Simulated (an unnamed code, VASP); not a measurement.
# Cross-check of Si55Ge6 (amorphous Si0.9Ge0.1) between VASP and the unnamed code, part 2 of 2

Wanted: the spread between two codes on one cell, functional and k mesh. Of the first pair: The structure shown is the start of the unnamed-code relaxation below; VASP solves that cell, so the two are compared at the walk's first step.

VASP 6.6.1 and the unnamed code.

So far: Starting point; the unnamed code: relaxation, revPBE; VASP: single point, revPBE, start cell, pair 1.

### 3. VASP: single point, revPBE, start cell, pair 1 (continued)

Level of this step: revPBE; plane waves and PAW (Si, Ge_d) (VASP).

Numbers of over 12 decimals in the logs are rounded to 6 here.

From OUTCAR (step 3):

```text
  FREE ENERGIE OF THE ION-ELECTRON SYSTEM (eV)
  ---------------------------------------------------
  free  energy   TOTEN  =      -582.6065895648 eV

  energy  without entropy=     -582.5808619810  energy(sigma->0) =     -582.59372577
```

The run ends at a pressure of 0.02 GPa, with forces up to 2.2 eV/Å.

### 4. Side by side

Known differences besides the potentials themselves: the cutoff is 420 eV in the unnamed code and 410 eV in VASP (PREC = Accurate, projectors in real space); the unnamed code makes its cores anew for this functional, VASP keeps those of its PBE data sets. Total energies have different zeros and are not compared.

Forces on 8 of the 122 atoms, those with the largest forces and the largest differences (eV/Å; atoms numbered as in POSCAR):

```csv
atom,"unnamed code x, y, z","VASP x, y, z"
Si46,"1.231, 0.963, -0.189","1.226, 0.958, -0.188"
Si53,"0.600, 0.544, 1.461","0.598, 0.545, 1.455"
Si58,"0.716, -1.802, -0.182","0.724, -1.795, -0.179"
Si60,"0.684, 0.413, -1.289","0.684, 0.411, -1.279"
Ge112,"0.579, -1.367, -1.687","0.573, -1.356, -1.675"
Ge117,"-0.962, -1.202, 0.083","-0.958, -1.188, 0.072"
Ge118,"-0.567, -1.825, -0.574","-0.548, -1.818, -0.573"
Ge120,"-0.188, -0.005, 0.417","-0.179, -0.008, 0.401"
```

The forces differ by 4.6 meV/Å r.m.s., which is 0.8 % of the r.m.s. force of 0.542 eV/Å (both taken over all components).

### 5. The unnamed code: relaxation, revPBE

This run makes the geometry at which the two programs are then compared. The cell compared in this pair holds 2574.47 Å³, against 2524.85 Å³ for the pair before.

The structure compared here is the end of the unnamed-code relaxation.

This is the run of step 2 again, met here at its other cell.

### 6. VASP: single point, revPBE, relaxed cell, pair 2

The same cell, functional, mesh and smearing now go to VASP, with its own data sets.

INCAR

```
SYSTEM = Si55Ge6
PREC = Accurate
ENCUT = 500
EDIFF = 1E-06
NELM = 120
ISMEAR = 0
SIGMA = 0.025
LREAL = Auto
ALGO = Normal
GGA = RE
NBANDS = 400
LORBIT = 11
LWAVE = .FALSE.
LCHARG = .FALSE.
ISIF = 2
LASPH = .TRUE.
GGA_COMPAT = .FALSE.
EFERMI = MIDGAP
NCORE = 4
```

POSCAR

```
Si55Ge6
1.0
   13.8216270000     -0.0305190000     -0.1194020000
   -0.0305190000     14.0246780000      0.2478830000
   -0.1194020000      0.2478830000     13.2866010000
Si Ge
110 12
Direct
    0.5877700000      0.5333100000      0.0473500000
    0.9587800000      0.3121600000      0.2587800000
    0.5081400000      0.7188600000      0.4943900000
    0.2692700000      0.7708100000      0.6402600000
    0.6620200000      0.4118900000      0.6231800000
    0.6142300000      0.9260800000      0.3147500000
    0.1527500000      0.6573500000      0.2759900000
    0.5089100000      0.9708600000      0.7487700000
    0.2685500000      0.7732400000      0.3397300000
    0.2662100000      0.5466500000      0.2225800000
    0.4217200000      0.7004100000      0.3420700000
    0.7360500000      0.5635800000      0.6121200000
    0.1227800000      0.0724300000      0.3469500000
    0.6447900000      0.8363200000      0.1654900000
    0.7056100000      0.8610500000      0.5922900000
    0.9206000000      0.6953200000      0.4364900000
    0.4261500000      0.5252000000      0.2992100000
    0.3086800000      0.2045200000      0.9974900000
    0.4138500000      0.3582500000      0.2274300000
    0.1532600000      0.2436300000      0.5639100000
    0.9915600000      0.5993300000      0.3135100000
    0.4596200000      0.7160400000      0.8311300000
    0.7219000000      0.5935700000      0.7995200000
    0.7061900000      0.7664800000      0.7463300000
    0.1879300000      0.0055400000      0.9150300000
    0.9680200000      0.6642500000      0.7419700000
    0.4207800000      0.2461000000      0.7027100000
    0.9194600000      0.0941900000      0.0600100000
    0.9238400000      0.6512400000      0.1524700000
    0.4223800000      0.0798300000      0.9612800000
[... 86 atom lines left out ...]
    0.8305200000      0.3128300000      0.9465200000
    0.9687100000      0.8600000000      0.4412400000
    0.8660600000      0.9444800000      0.5625100000
    0.0489500000      0.8838900000      0.1576200000
    0.8321800000      0.2991400000      0.4657000000
    0.1212600000      0.3062500000      0.1963100000
```

KPOINTS

```
Automatic mesh
0
Gamma
1 1 1
0 0 0
```

Potentials, in the order of the species: Si and Ge_d (PBE family, release 64).

Launch:

```bash
mpirun -np 16 vasp_gam
```

The program printed:

```text
[banner, memory and clock lines left out]
running   16 mpi-ranks, on    1 nodes
[...]
[... a notice as in an earlier step ...]

 LDA part: xc-table for (Slater+PW92), standard interpolation
 POSCAR, INCAR and KPOINTS ok, starting setup
[...]
entering main loop
       N       E                     dE             d eps       ncg     rms          rms(c)
DAV:   1     0.886859150144E+04    0.88686E+04   -0.20382E+05   824   0.202E+03
DAV:   2     0.133881797021E+04   -0.75298E+04   -0.72083E+04   800   0.539E+02
DAV:   3    -0.376211758128E+03   -0.17150E+04   -0.15665E+04   968   0.197E+02
DAV:   4    -0.593163088801E+03   -0.21695E+03   -0.20664E+03  1048   0.708E+01
[...]
DAV:  17    -0.593277628659E+03   -0.82574E-05   -0.79253E-06   920   0.644E-03    0.390E-03
DAV:  18    -0.593277631321E+03   -0.26625E-05   -0.43411E-06   768   0.343E-03    0.178E-03
DAV:  19    -0.593277631959E+03   -0.63743E-06   -0.80346E-07   648   0.179E-03
   1 F= -.59327763E+03 E0= -.59327759E+03  d E =-.920189E-04
```

OUTCAR, selected parts (step 6):

```text
  FREE ENERGIE OF THE ION-ELECTRON SYSTEM (eV)
  ---------------------------------------------------
  free  energy   TOTEN  =      -593.2776319586 eV

  energy  without entropy=     -593.2775399397  energy(sigma->0) =     -593.27758595
```

The run ends at a pressure of -0.18 GPa, with forces up to 0.046 eV/Å.

### 7. Comparison

What differs besides the data sets and the points named for the pairs above, as far as they apply: the cutoff is 420 eV in the unnamed code and 500 eV in VASP (PREC = Accurate, projectors in real space). Total energies have different zeros and are not compared.

Both answers:

```csv
quantity,unnamed code,VASP,difference
pressure (GPa),0.01,-0.18,+0.18
gap on the k mesh (eV),0.119,0.120,-0.001
```

The largest component of a force difference here is 14 meV/Å. A gap on the mesh is an upper bound, since the band edges may lie between its points.

### 8. What came out

* r.m.s. force difference (single point, revPBE, start cell, pair 1): 0.85 % of the r.m.s. force
* difference in gap on the k mesh (single point, revPBE, relaxed cell, pair 2): -5.2e-4 eV

**Reading.** The r.m.s. force difference is 0.85 % of the r.m.s. force (single point, revPBE, start cell, pair 1), within the 3 % picked in this series as the mark of a large difference. Such differences can come from data sets, numerical settings and the points named under the comparisons, not from the functional's error against experiment.

[Lines on the potential files, build, host, timing and source positions are cut from VASP's logs without a mark.]

[Logs are printed without paths, hosts, clocks, repeated set-up lines and the standing remarks that a program may print on its own settings, such as how far it seeks lower states.]

[Hosts, paths, dates, database ids (printed as entryN), source tags and the programs' standing remarks are cut or masked in the printed files.]

[VASP runs that did not converge can be left out without a line of their own.]
